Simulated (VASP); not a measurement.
A cell of AlSb (zinc blende) near equilibrium:

```
CELL_PARAMETERS angstrom
      0.00000     3.09142     3.09142
      3.09142     0.00000     3.09142
      3.09142     3.09142     0.00000
ATOMIC_POSITIONS crystal
  Al 0.00000 0.00000 0.00000
  Sb 0.25000 0.25000 0.25000
```

Calculation: r2SCAN meta-GGA, VASP's PBE PAW potentials (set 64) (plane waves; VASP 6.6.1).

Unless said otherwise, spin-orbit coupling is left out, though it shifts the bands of the heavy elements here.

```json
[
 {"run": "as it is", "ΔE (meV/atom)": "0.0", "σxx": "0.02", "σyy": "0.02", "σzz": "0.02", "largest shear component, with its sign (GPa)": "0.00", "largest force (eV/Å)": "0.000", "gap (eV)": "1.51"},
 {"run": "after one change", "ΔE (meV/atom)": "1.3", "σxx": "0.03", "σyy": "0.02", "σzz": "0.03", "largest shear component, with its sign (GPa)": "-0.50", "largest force (eV/Å)": "0.204", "gap (eV)": "1.43"}
]
```
Stress is in GPa, positive when the cell is compressed; gaps are those on the k-mesh, and 0.00 means metallic.

Which change was made?
A. atom 1 (Al) moved by -0.025 Å along y
B. atom 2 (Sb) moved by 0.150 Å along y
C. uniaxial strain of +4.0 % along y
D. uniaxial strain of -1.5 % along x

A, atom 1 (Al) moved by -0.025 Å along y

The compound is AlSb in the zinc blende structure.
